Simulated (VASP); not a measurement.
# Li (Fm-3m) in VASP: notebook

One crystal, Li, is run at these levels: PBE; tasks: single point.

Program: VASP 6.6.1. These are calculated values, not measurements. Logs are shortened: lines on timing, memory, paths and dates and some standing lists are left out, and cuts for length are marked.

## 1. Starting point

Symmetry: Fm-3m, No. 225, cubic system. Conventional cell: a = 4.353 Å, b = 4.353 Å, c = 4.353 Å, α = 90.00°, β = 90.00°, γ = 90.00°. Li (site symmetry m-3m) is surrounded by 12 Li at 3.08 Å.

The cell was built by a generator and needn't be a form met in nature.

## 2. Single point, PBE

Contents of INCAR:

```
SYSTEM = Li
ALGO = Normal
EDIFF = 1E-6
ENCUT = 520
GGA = PE
ISIF = 2
ISMEAR = -1
LASPH = .TRUE.
LCHARG = .FALSE.
LREAL = .FALSE.
LWAVE = .FALSE.
NBANDS = 8
NELM = 80
PREC = Accurate
SIGMA = 0.06122561905347299
```

Contents of KPOINTS:

```
k-points
0
G
  15 15 15
  0 0 0
```

Contents of POSCAR:

```
Li
1.0
    0.0000000000      2.1763699442      2.1763699442
    2.1763699442      0.0000000000      2.1763699442
    2.1763699442      2.1763699442      0.0000000000
Li
1
Direct
    0.0000000000      0.0000000000      0.0000000000
```

Potentials or basis: VASP PAW PBE potentials, release 64 (Li_sv).

On the command line:

```console
$ cat potpaw_PBE.64/Li_sv/POTCAR > POTCAR
$ mpirun -np 1 vasp_std > vasp.out
```

OUTCAR:

```text
SYSTEM = Li
   EDIFF = 1E-6
   ENCUT = 520
   GGA = PE
   ISIF = 2
   ISMEAR = -1
   LASPH = .TRUE.
   LREAL = .FALSE.
   NELM = 80
   PREC = Accurate

 ion  position               nearest neighbor table
   1  0.000  0.000  0.000-

  LATTYP: Found a face centered cubic cell.
 ALAT       =     4.3527398884

  Lattice vectors:

 A1 = (   0.0000000000,   2.1763699442,   2.1763699442)
 A2 = (   2.1763699442,   0.0000000000,   2.1763699442)
 A3 = (   2.1763699442,   2.1763699442,   0.0000000000)

Analysis of symmetry for initial positions (statically):
=====================================================================
 Subroutine PRICEL returns:
 Original cell was already a primitive cell.

 Routine SETGRP: Setting up the symmetry group for a
 face centered cubic supercell.

 Subroutine GETGRP returns: Found 48 space group operations
 (whereof 48 operations were pure point group operations)
 out of a pool of 48 trial point group operations.

The static configuration has the point symmetry O_h .

Analysis of symmetry for dynamics (positions and initial velocities):
=====================================================================
 Subroutine PRICEL returns:
 Original cell was already a primitive cell.

 Routine SETGRP: Setting up the symmetry group for a
 face centered cubic supercell.

 Subroutine GETGRP returns: Found 48 space group operations
 (whereof 48 operations were pure point group operations)
 out of a pool of 48 trial point group operations.

The dynamic configuration has the point symmetry O_h .

 Subroutine INISYM returns: Found 48 space group operations
 (whereof 48 operations are pure point group operations),
 and found     1 'primitive' translations

----------------------------------------------------------------------------------------

                                     Primitive cell

  volume of cell :      20.6171

  direct lattice vectors                    reciprocal lattice vectors
     0.000000000  2.176369944  2.176369944    -0.229740353  0.229740353  0.229740353
     2.176369944  0.000000000  2.176369944     0.229740353 -0.229740353  0.229740353
     2.176369944  2.176369944  0.000000000     0.229740353  0.229740353 -0.229740353

  length of vectors
     3.077851892  3.077851892  3.077851892     0.397921965  0.397921965  0.397921965

  position of ions in fractional coordinates (direct lattice)
     0.000000000  0.000000000  0.000000000

  ion indices of the primitive-cell ions
   primitive index   ion index
                 1           1
[... 70 lines left out ...]
   ENCUT  =  520.0 eV  38.22 Ry    6.18 a.u.   5.72  5.72  5.72*2*pi/ulx,y,z
   NELM   =     80;   NELMIN=  2; NELMDL= -5     # of ELM steps
   EDIFF  = 0.1E-05   stopping-criterion for ELM
   LREAL  =      F    real-space projection
   EDIFFG = 0.1E-04   stopping-criterion for IOM
   NSW    =      0    number of steps for IOM
   IBRION =     -1    ionic relax: 0-MD 1-quasi-New 2-CG
   NFREE  =      0    steps in history (QN), initial steepest desc. (CG)
   ISIF   =      2    stress and relaxation
   ISYM   =      2    0-nonsym 1-usesym 2-fastsym
   POTIM  = 0.5000    time-step for ionic-motion
   TEBEG  =    0.0;   TEEND  =   0.0 temperature during run
   PSTRESS=    0.0 pullay stress
   NELECT =       3.0000    total number of electrons
   NUPDOWN=      -1.0000    fix difference up-down
   EMIN   =  10.00;   EMAX   =-10.00  energy-range for DOS
   EFERMI =   0.00;   METHOD = LEGACY
   ISMEAR =    -1;   SIGMA  =   0.06  broadening in eV -4-tet -1-fermi 0-gaus
   EFERMI_NEDOS =   21; number of points for ismear=-14 and -15
   IALGO  =     38    algorithm
   IMIX   =      4    mixing-type and parameters
     AMIX     =   0.40;   BMIX     =  1.00
     AMIX_MAG =   1.60;   BMIX_MAG =  1.00
  volume/ion in A,a.u.               =      20.62       139.13
  Fermi-wavevector in a.u.,A,eV,Ry     =   0.861071  1.627189 10.087959  0.741444
  Thomas-Fermi vector in A             =   1.978671
   LORBIT       =      0    0 simple, 1 ext, 2 COOP (PROOUT), +10 PAW based schemes
   GGA     = PE    functional components
[... 5 lines left out ...]
 non-spin polarized calculation
  energy-cutoff  :      520.00
  volume of cell :       20.62
 maximum number of plane-waves:       568
   NGX = 11   NGY = 11   NGZ = 11

 number of electron       2.9999998 magnetization

 Free energy of the ion-electron system (eV)
  ---------------------------------------------------
  ext. energy  EPLUGINS =         0.00000000
  ---------------------------------------------------
  free energy    TOTEN  =        -1.90722323 eV

  energy without entropy =       -1.89966415  energy(sigma->0) =       -1.90344369

 E-fermi :   0.5770     XC(G=0):  -7.0030

 val. band max:        0.5160550508   @ k =   0.4667   0.3333   0.0667
 cond. band min:       0.6034253400   @ k =  -0.3333   0.2000   0.0667
 fundamental gap:      0.0873702892
 Fermi energy:         0.5769736028

 k-point     1 :       0.0000    0.0000    0.0000
  band No.  band energies     occupation
      1     -45.9790      2.00000
      2      -2.9603      2.00000
      3      14.7568      0.00000
      4      14.7569      0.00000
      5      14.7569      0.00000
      6      18.6152      0.00000
      7      18.6152      0.00000
      8      18.6152      0.00000
[... 243 lines left out ...]
 k-point    24 :       0.2000    0.1333    0.0000
  band No.  band energies     occupation
      1     -45.9731      2.00000
      2      -2.2461      2.00000
      3      11.3639      0.00000
      4      12.1962      0.00000
      5      14.5213      0.00000
      6      15.3201      0.00000
      7      17.0467      0.00000
      8      22.0952      0.00000

 [... further k-points ...]

------------------------ aborting loop because EDIFF is reached ----------------------------------------

  FORCE on cell =-STRESS in cart. coord.  units (eV):
  Direction    XX          YY          ZZ          XY          YZ          ZX
  --------------------------------------------------------------------------------------
  -------------------------------------------------------------------------------------
  Total       -0.0389270     -0.0389270     -0.0389270      0.0000000      0.0000000     -0.0000000
  in kB       -3.0250564     -3.0250564     -3.0250564      0.0000000      0.0000000     -0.0000000
  external PRESSURE =      -3.0250564 kB  Pullay stress =       0.0000000 kB

 VOLUME and BASIS-vectors are now :
 -----------------------------------------------------------------------------
  energy-cutoff  :      520.00
  volume of cell :       20.62
      direct lattice vectors                 reciprocal lattice vectors
     0.000000000  2.176369944  2.176369944    -0.229740353  0.229740353  0.229740353
     2.176369944  0.000000000  2.176369944     0.229740353 -0.229740353  0.229740353
     2.176369944  2.176369944  0.000000000     0.229740353  0.229740353 -0.229740353

 POSITION                                       TOTAL-FORCE (eV/Angst)
 -----------------------------------------------------------------------------------
      0.00000      0.00000      0.00000         0.000000     -0.000000      0.000000
 -----------------------------------------------------------------------------------
    total drift:                               -0.000000      0.000000     -0.000000

  FREE ENERGIE OF THE ION-ELECTRON SYSTEM (eV)
  ---------------------------------------------------
  free  energy   TOTEN  =        -1.9072232320 eV

  energy  without entropy=       -1.8996641541  energy(sigma->0) =       -1.90344369
```

OSZICAR:

```text
N       E                     dE             d eps       ncg     rms          rms(c)
DAV:   1    -0.131884534904E+00   -0.13188E+00   -0.70337E+02  1936   0.255E+02
DAV:   2    -0.188576907933E+01   -0.17539E+01   -0.17335E+01  2760   0.354E+01
DAV:   3    -0.190873229491E+01   -0.22963E-01   -0.22957E-01  2336   0.304E+00
DAV:   4    -0.190894376810E+01   -0.21147E-03   -0.21147E-03  2952   0.259E-01
DAV:   5    -0.190894428618E+01   -0.51808E-06   -0.51818E-06  2384   0.889E-03    0.227E-01
DAV:   6    -0.190778219367E+01    0.11621E-02   -0.29455E-04  3112   0.661E-02    0.129E-01
DAV:   7    -0.190722765007E+01    0.55454E-03   -0.69800E-04  3016   0.103E-01    0.284E-02
DAV:   8    -0.190722635165E+01    0.12984E-05   -0.70129E-06  2312   0.176E-02    0.132E-03
DAV:   9    -0.190722418935E+01    0.21623E-05   -0.27392E-07  1552   0.486E-03    0.433E-04
DAV:  10    -0.190722323195E+01    0.95740E-06   -0.41262E-08  1152   0.189E-03
   1 F= -.19072232E+01 E0= -.19034437E+01  d E =-.755908E-02
```

Run time: 17 s. Hardware: 1 thread of Intel Xeon Platinum 8259CL at 2.50GHz (Skylake/Cascade Lake), shared host; peak memory 0.14 GiB.

What came out:

```
Free energy            : -1.9072 eV
Band gap on the k mesh : none (metal or under the smearing width)
```

Caveat: the cutoff is under 1.25 times the usual one of these potentials, so pressure, stress and relaxed cells hold a basis-set (Pulay) error.

## 3. Single point, PBE

This run uses another cell than the first one, of 21.02 Å³/atom, 1.020 times its volume.

INCAR, as its differences from that of step 2:

```diff
@@ -8,4 +8,6 @@
 LASPH = .TRUE.
-LCHARG = .FALSE.
+LCHARG = .TRUE.
+LELF = .TRUE.
 LREAL = .FALSE.
+LVHAR = .TRUE.
 LWAVE = .FALSE.
```

KPOINTS is that of step 2.

Contents of POSCAR:

```
Li
1.0
    0.0000000000      2.1905026126      2.1905026126
    2.1905026126      0.0000000000      2.1905026126
    2.1905026126      2.1905026126      0.0000000000
Li
1
Direct
    0.0000000000      0.0000000000      0.0000000000
```

Potentials or basis: VASP PAW PBE potentials, release 64 (Li_sv).

On the command line:

```console
$ cat potpaw_PBE.64/Li_sv/POTCAR > POTCAR
$ mpirun -np 1 vasp_std > vasp.out
```

Run time: 14 s. Hardware: 1 thread of Intel Xeon Platinum 8259CL at 2.50GHz (Skylake/Cascade Lake), shared host; peak memory 0.13 GiB.

It converged, with:

* Free energy: -1.9064 eV
* Band gap on the k mesh: none (metal or under the smearing width)

Levels at points of the mesh, in eV from the Fermi level:
| k point | band 1 | band 2 | band 3 | band 4 | band 5 |
| --- | --- | --- | --- | --- | --- |
| (0.00, 0.00, 0.00) | -46.59 | -3.51 | 13.99 | 13.99 | 13.99 |

Caveat: the cutoff is under 1.25 times the usual one of these potentials, so pressure, stress and relaxed cells hold a basis-set (Pulay) error.

[end of part 1 of 2]
